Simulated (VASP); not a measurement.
# LaC2 (I4/mmm) in VASP: single point with PBEsol

Aim: the single point of LaC2 with PBEsol.

Program: VASP 6.6.1. These are calculated values, not measurements. Logs are shortened: lines on timing, memory, paths and dates and some standing lists are left out, and cuts for length are marked.

## (1) The cell of the first run

The structure is tetragonal, space group I4/mmm (No. 139). Conventional cell: a = 3.892 Å, b = 3.892 Å, c = 6.526 Å, α = 90.00°, β = 90.00°, γ = 90.00°. Within 3.5 Å of La (site symmetry 4/mmm) lie 10 C at 2.62 to 2.83 Å. Within 1.7 Å of C (site symmetry 4mm) lie 1 C at 1.29 Å.

## (2) Single point, PBEsol

Input file INCAR:

```
PREC = Accurate ; ENCUT = 1300
EDIFF = 1E-6 ; ISMEAR = 0
SIGMA = 0.05 ; LREAL = F
LASPH = T ; NELM = 200
ALGO = Normal ; ISIF = 2
LWAVE = F ; LCHARG = F
GGA = PS ; NBANDS = 16
GGA_COMPAT = F ; LMAXMIX = 6
```

Input file KPOINTS:

```
Automatic mesh
0
Gamma
  12 12 12
```

Input file POSCAR:

```
LaC2
1.0
   -1.9459361136      1.9459361136      3.2630186826
    1.9459361136     -1.9459361136      3.2630186826
    1.9459361136      1.9459361136     -3.2630186826
La C
1 2
Direct
    0.0000000000      0.0000000000      0.0000000000
    0.4008077846      0.4008077846      0.0000000000
    0.5991922154      0.5991922154      0.0000000000
```

Potentials or basis: VASP PAW PBE potentials, release 64 (La, C_h).

Launch:

```sh
> cat potpaw_PBE.64/La/POTCAR potpaw_PBE.64/C_h/POTCAR > POTCAR
> mpirun -np 1 vasp_std > vasp.out
```

OUTCAR:

```text
PREC = Accurate
   ENCUT = 1300
   EDIFF = 1E-6
   ISMEAR = 0
   LREAL = F
   LASPH = T
   NELM = 200
   ISIF = 2
   GGA = PS

 ion  position               nearest neighbor table
   1  0.000  0.000  0.000-
   2  0.401  0.401  0.000-   3 1.29
   3  0.599  0.599  0.000-   2 1.29

  LATTYP: Found a body centered tetragonal cell.
 ALAT       =     3.8918722272
 C/A-ratio  =     1.6768375178

  Lattice vectors:

 A1 = (  -1.9459361136,   1.9459361136,   3.2630186826)
 A2 = (   1.9459361136,  -1.9459361136,   3.2630186826)
 A3 = (   1.9459361136,   1.9459361136,  -3.2630186826)

Analysis of symmetry for initial positions (statically):
=====================================================================
 Subroutine PRICEL returns:
 Original cell was already a primitive cell.

 Routine SETGRP: Setting up the symmetry group for a
 body centered tetragonal supercell.

 Subroutine GETGRP returns: Found 16 space group operations
 (whereof 16 operations were pure point group operations)
 out of a pool of 16 trial point group operations.

The static configuration has the point symmetry D_4h.

Analysis of symmetry for dynamics (positions and initial velocities):
=====================================================================
 Subroutine PRICEL returns:
 Original cell was already a primitive cell.

 Routine SETGRP: Setting up the symmetry group for a
 body centered tetragonal supercell.

 Subroutine GETGRP returns: Found 16 space group operations
 (whereof 16 operations were pure point group operations)
 out of a pool of 16 trial point group operations.

The dynamic configuration has the point symmetry D_4h.

 Subroutine INISYM returns: Found 16 space group operations
 (whereof 16 operations are pure point group operations),
 and found     1 'primitive' translations

----------------------------------------------------------------------------------------

                                     Primitive cell

  volume of cell :      49.4239

  direct lattice vectors                    reciprocal lattice vectors
    -1.945936114  1.945936114  3.263018683     0.000000000  0.256945743  0.153232344
     1.945936114 -1.945936114  3.263018683     0.256945743  0.000000000  0.153232344
     1.945936114  1.945936114 -3.263018683     0.256945743  0.256945743  0.000000000

  length of vectors
     4.268562479  4.268562479  4.268562479     0.299167622  0.299167622  0.363376154

  position of ions in fractional coordinates (direct lattice)
     0.000000000  0.000000000  0.000000000
     0.400807785  0.400807785  0.000000000
     0.599192215  0.599192215  0.000000000

  ion indices of the primitive-cell ions
   primitive index   ion index
                 1           1
                 2           2
                 3           3

----------------------------------------------------------------------------------------

 KPOINTS: Automatic mesh

Automatic generation of k-mesh.
 Grid dimensions read from file:
 generate k-points for:   12   12   12

 Generating k-lattice:

  Cartesian coordinates                     Fractional coordinates (reciprocal lattice)
     0.000000000  0.021412145  0.012769362     0.083333333  0.000000000 -0.000000000
     0.021412145  0.000000000  0.012769362     0.000000000  0.083333333 -0.000000000
     0.021412145  0.021412145  0.000000000     0.000000000  0.000000000  0.083333333

  Length of vectors
     0.024930635  0.024930635  0.030281346

  Shift w.r.t. Gamma in fractional coordinates (k-lattice)
     0.000000000  0.000000000  0.000000000

 Subroutine IBZKPT returns following result:
 ===========================================

 Found    163 irreducible k-points:

 Following reciprocal coordinates:
            Coordinates               Weight
  0.000000  0.000000  0.000000      1.000000
  0.083333 -0.000000  0.000000      8.000000
  0.166667 -0.000000  0.000000      8.000000
  0.250000  0.000000  0.000000      8.000000
  0.333333 -0.000000  0.000000      8.000000
  0.416667  0.000000  0.000000      8.000000
[... 16 lines left out ...]
  0.500000  0.166667  0.000000     16.000000
 -0.416667  0.166667 -0.000000     16.000000
 [... further k-points ...]
   k-points           NKPTS =    163   k-points in BZ     NKDIM =    163   number of bands    NBANDS=     16
   number of dos      NEDOS =    301   number of ions     NIONS =      3
   total plane-waves  NPLWV = 125000
   dimension x,y,z NGX =    50 NGY =   50 NGZ =   50
   dimension x,y,z NGXF=   100 NGYF=  100 NGZF=  100
   ions per type =               1   2
   NGX,Y,Z   is equivalent  to a cutoff of  19.47, 19.47, 19.47 a.u.
   NGXF,Y,Z  is equivalent  to a cutoff of  38.95, 38.95, 38.95 a.u.
 SYSTEM =  unknown system
   PREC   = accura    normal or accurate (medium, high low for compatibility)
   ISTART =      0    job   : 0-new  1-cont  2-samecut
   ICHARG =      2    charge: 1-file 2-atom 10-const
   ISPIN  =      1    spin polarized calculation?
   LNONCOLLINEAR =      F non collinear calculations
   LSORBIT =      F    spin-orbit coupling
   LASPH  =      T    aspherical Exc in radial PAW
   ENCUT  = 1300.0 eV  95.55 Ry    9.77 a.u.  12.55 12.55 12.55*2*pi/ulx,y,z
   NELM   =    200;   NELMIN=  2; NELMDL= -5     # of ELM steps
   EDIFF  = 0.1E-05   stopping-criterion for ELM
   LREAL  =      F    real-space projection
   EDIFFG = 0.1E-04   stopping-criterion for IOM
   NSW    =      0    number of steps for IOM
   IBRION =     -1    ionic relax: 0-MD 1-quasi-New 2-CG
   NFREE  =      0    steps in history (QN), initial steepest desc. (CG)
   ISIF   =      2    stress and relaxation
   ISYM   =      2    0-nonsym 1-usesym 2-fastsym
   POTIM  = 0.5000    time-step for ionic-motion
   TEBEG  =    0.0;   TEEND  =   0.0 temperature during run
   PSTRESS=    0.0 pullay stress
   NELECT =      19.0000    total number of electrons
   NUPDOWN=      -1.0000    fix difference up-down
   EMIN   =  10.00;   EMAX   =-10.00  energy-range for DOS
   EFERMI =   0.00;   METHOD = LEGACY
   ISMEAR =     0;   SIGMA  =   0.05  broadening in eV -4-tet -1-fermi 0-gaus
   EFERMI_NEDOS =   21; number of points for ismear=-14 and -15
   IALGO  =     38    algorithm
   IMIX   =      4    mixing-type and parameters
     AMIX     =   0.40;   BMIX     =  1.00
     AMIX_MAG =   1.60;   BMIX_MAG =  1.00
  volume/ion in A,a.u.               =      16.47       111.18
  Fermi-wavevector in a.u.,A,eV,Ry     =   1.190366  2.249465 19.279059  1.416971
  Thomas-Fermi vector in A             =   2.326452
   LORBIT       =      0    0 simple, 1 ext, 2 COOP (PROOUT), +10 PAW based schemes
   GGA     = PS    functional components
   LHFCALC =     F    Hartree Fock is set to
   AEXX    =    0.0000 exact exchange contribution
   IVDW    =     0    specifies the selected vdW correction
   LEPSILON=     F    determine dielectric tensor
   LRPA    =     F    only Hartree local field effects (RPA)
 non-spin polarized calculation
 Gauss-broadening in eV      SIGMA  =   0.05
  energy-cutoff  :     1300.00
  volume of cell :       49.42
 maximum number of plane-waves:      5299
   NGX = 25   NGY = 25   NGZ = 25

 number of electron      19.0000000 magnetization

 Free energy of the ion-electron system (eV)
  ---------------------------------------------------
  ext. energy  EPLUGINS =         0.00000000
  ---------------------------------------------------
  free energy    TOTEN  =       -25.05302769 eV

  energy without entropy =      -25.05139118  energy(sigma->0) =      -25.05220944

 E-fermi :   7.6960     XC(G=0): -10.5646

 val. band max:        7.6895986156   @ k =  -0.3333   0.5000   0.3333
 cond. band min:       7.7056894215   @ k =   0.2500   0.2500   0.1667
 fundamental gap:      0.0160908059
 Fermi energy:         7.6960468810

 k-point     1 :       0.0000    0.0000    0.0000
  band No.  band energies     occupation
      1     -24.5851      2.00000
      2      -8.1140      2.00000
      3      -8.1140      2.00000
      4      -7.9803      2.00000
      5      -6.9929      2.00000
      6       2.8374      2.00000
[... 8 lines left out ...]
     15      10.6068      0.00000
     16      10.6078      0.00000

 k-point     2 :       0.0833   -0.0000    0.0000
  band No.  band energies     occupation
      1     -24.5791      2.00000
      2      -8.3182      2.00000
      3      -8.1108      2.00000
      4      -8.0026      2.00000
      5      -6.7826      2.00000
      6       2.4110      2.00000
[... 8 lines left out ...]
     15      10.5465      0.00000
     16      10.5915      0.00000

 k-point     3 :       0.1667   -0.0000    0.0000
  band No.  band energies     occupation
      1     -24.5627      2.00000
      2      -8.7167      2.00000
      3      -8.1020      2.00000
      4      -8.0397      2.00000
      5      -6.3904      2.00000
      6       1.9960      2.00000
[... 8 lines left out ...]
     15      10.5609      0.00000
     16      10.5760      0.00000

 k-point     4 :       0.2500    0.0000    0.0000
  band No.  band energies     occupation
      1     -24.5402      2.00000
      2      -9.1084      2.00000
      3      -8.0897      2.00000
      4      -8.0864      2.00000
      5      -6.0092      2.00000
      6       1.6300      2.00000
[... 8 lines left out ...]
     15      10.5788      0.00000
     16      10.5898      0.00000
[... 324 lines left out ...]
 k-point    22 :       0.4167    0.1667    0.0000
  band No.  band energies     occupation
      1     -24.4837      2.00000
      2      -9.4879      2.00000
      3      -8.3011      2.00000
      4      -8.1944      2.00000
      5      -5.7732      2.00000
      6       1.2958      2.00000
[... 8 lines left out ...]
     15      10.5295      0.00000
     16      10.6101      0.00000

 k-point    23 :       0.5000    0.1667    0.0000
  band No.  band energies     occupation
      1     -24.4822      2.00000
      2      -9.5196      2.00000
      3      -8.2593      2.00000
      4      -8.2013      2.00000
      5      -5.7735      2.00000
      6       1.4231      2.00000
[... 8 lines left out ...]
     15      10.5263      0.00000
     16      10.6271      0.00000

 k-point    24 :      -0.4167    0.1667   -0.0000
  band No.  band energies     occupation
      1     -24.4917      2.00000
      2      -9.4418      2.00000
      3      -8.2498      2.00000
      4      -8.1710      2.00000
      5      -5.8148      2.00000
      6       1.6468      2.00000
[... 8 lines left out ...]
     15      10.5080      0.00000
     16      10.6491      0.00000

 [... further k-points ...]
[... 5 lines left out ...]
  --------------------------------------------------------------------------------------
  -------------------------------------------------------------------------------------
  Total       -0.0336089     -0.0336089     -0.0040010      0.0000000      0.0000000      0.0000000
  in kB       -1.0895030     -1.0895030     -0.1296992      0.0000000      0.0000000      0.0000000
  external PRESSURE =      -0.7695684 kB  Pullay stress =       0.0000000 kB

 VOLUME and BASIS-vectors are now :
 -----------------------------------------------------------------------------
  energy-cutoff  :     1300.00
  volume of cell :       49.42
      direct lattice vectors                 reciprocal lattice vectors
    -1.945936114  1.945936114  3.263018683     0.000000000  0.256945743  0.153232344
     1.945936114 -1.945936114  3.263018683     0.256945743  0.000000000  0.153232344
     1.945936114  1.945936114 -3.263018683     0.256945743  0.256945743  0.000000000

 POSITION                                       TOTAL-FORCE (eV/Angst)
 -----------------------------------------------------------------------------------
      0.00000      0.00000      0.00000        -0.000000     -0.000000      0.000000
      0.00000      0.00000      2.61569        -0.000000     -0.000000     -0.047391
      0.00000      0.00000      3.91035         0.000000      0.000000      0.047391
 -----------------------------------------------------------------------------------
    total drift:                               -0.000000      0.000000     -0.000000

  FREE ENERGIE OF THE ION-ELECTRON SYSTEM (eV)
  ---------------------------------------------------
  free  energy   TOTEN  =       -25.0530276928 eV

  energy  without entropy=      -25.0513911786  energy(sigma->0) =      -25.05220944
```

It took 10 min on 1 thread of Intel Xeon Platinum 8375C at 2.90GHz (Ice Lake), shared host; peak memory 0.82 GiB.

Results:

| Item | Value |
| --- | --- |
| Free energy | -25.0530 eV |
| Pressure | -0.1 GPa |
| Largest force | 0.047 eV/Å |
| Band gap on the k mesh | zero (an odd number of electrons rules out a gap without spin polarisation) |

Forces in eV/Å, atoms in the order of the input:
```
La   0.000  0.000  0.000
C    0.000  0.000 -0.047
C    0.000  0.000  0.047
```

Caveat: the PAW data sets were made with another functional, which shifts forces and pressure a little; spin-orbit coupling is left out, which moves the levels of the heavy elements; an odd number of electrons without spin polarisation forces a metal; a magnetic or distorted state may lie lower.
